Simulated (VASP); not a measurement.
These are PBEsol GGA, VASP's PBE PAW potentials (set 64) (plane waves; VASP) values and carry that method's errors.

Input for VASP

INCAR:
```
LCHARG=.FALSE.
SYSTEM=IrO2
LWAVE=.FALSE.
EDIFFG=-0.01   ! ionic stop
EDIFF=1E-7   ! SCF stop (eV)
LREAL=.FALSE.
ISIF=4
ISMEAR=1   ! Methfessel-Paxton
IBRION=2   ! conjugate gradients
GGA=PS   ! PBEsol
NELM=100
LMAXMIX=6
ENCUT=520   ! plane-wave cut-off (eV)
ALGO=Normal   ! blocked Davidson
NSW=30
PREC=Accurate
LASPH=.TRUE.
SIGMA=0.1
```

### KPOINTS
```
Automatic mesh
0
G
  7 7 10
```

### POSCAR
```
IrO2
1.0
  4.5305971133   0.0000000000   0.0000000000
  0.0000000000   4.5305971133   0.0000000000
  0.0000000000   0.0000000000   3.1936963199
Ir O
2 4
Cartesian
  0.0000000000   0.0000000000   0.0000000000
  2.2652985566   2.2652985566   1.5968481599
  1.3984995910   1.3984995910   0.0000000000
  3.6637981477   0.8667989656   1.5968481599
  0.8667989656   3.6637981477   1.5968481599
  3.1320975223   3.1320975223   0.0000000000
```

POTCAR, in this order: Ir O (PBE.64 set). Program: vasp_std.

Unless said otherwise, spin-orbit coupling is left out, though it shifts the bands of the heavy elements here.

Question: Estimate the energy per atom (σ→0), band gap (on the k-mesh).

Answer: 
| Property | Value |
|---|---|
| energy per atom (σ→0) | -7.585 eV/atom |
| band gap (on the k-mesh) | none (metal, semimetal or under 0.01 eV) |

File OSZICAR:
```
...
   4 F= -.45507444E+02 E0= -.45507719E+02  d E =-.330914E-03
       N       E                     dE             d eps       ncg     rms          rms(c)
DAV:   1    -0.455074665050E+02   -0.22238E-04   -0.78460E-03  3000   0.692E-01    0.363E-02
DAV:   2    -0.455074658772E+02    0.62779E-06   -0.15977E-04  4069   0.114E-01    0.206E-02
DAV:   3    -0.455074618497E+02    0.40275E-05   -0.52872E-06  3957   0.173E-02    0.987E-03
DAV:   4    -0.455074611420E+02    0.70775E-06   -0.12692E-06  3926   0.887E-03    0.274E-03
DAV:   5    -0.455074611235E+02    0.18479E-07   -0.90814E-08  1625   0.348E-03
   5 F= -.45507461E+02 E0= -.45507735E+02  d E =-.347771E-03
```

The compound is IrO2 in the rutile structure. This cell is one point of a volume scan, at 1.03 of the reference volume. Symmetry was kept, so distortions that lower it aren't found.
